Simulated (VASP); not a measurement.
All values below come from LDA (Ceperley-Alder, Perdew-Zunger), VASP's LDA PAW potentials (set 64) (plane waves; VASP).

The input files of a VASP run:

### INCAR
```
SYSTEM = BaSnO3
PREC = Accurate
ENCUT = 400
EDIFF = 1E-6
NELM = 100
ALGO = Normal
LREAL = .FALSE.
LASPH = .TRUE.
ISMEAR = -1
SIGMA = 0.02
LMAXMIX = 4
LWAVE = .FALSE.
LCHARG = .FALSE.
ISIF = 2
```

### KPOINTS
```
Automatic mesh
0
Gamma
8 8 8
0 0 0
```

File POSCAR:
```
BaSnO3
1.0
  4.0398830000   0.0000000000   0.0000000000
  0.0000000000   4.0398830000   0.0000000000
  0.0000000000   0.0000000000   4.0398830000
Ba Sn O
1 1 3
Cartesian
  2.0199415000   2.0199415000   2.0199415000
  0.0000000000   0.0000000000   0.0000000000
  0.0000000000   2.0199415000   0.0000000000
  2.0199415000   0.0000000000   0.0000000000
  0.0000000000   0.0000000000   2.0199415000
```

POTCAR, in this order: Ba_sv Sn_d O (LDA.64 set). Program: vasp_std.

Problem. What will the output report for the number of irreducible k-points (NKPTS), largest plane-wave count, number of space-group operations, FFT grid (NGX, NGY, NGZ)?

Solution. 
The number of irreducible k-points (NKPTS) is 35 and the largest plane-wave count comes out as 1222. The number of space-group operations is 48 and the FFT grid (NGX, NGY, NGZ) is 28 × 28 × 28.

The structure comes from a computed database's BaSnO3 entry; how it stands against other phases isn't given here. The cell was scaled from that entry's and not relaxed, so its edge isn't the equilibrium lattice constant. The run is one of a series of settings (GGA removed, POTCAR Ba_sv Sn_d O (LDA.64 set) against the base run), some of them coarse on purpose.
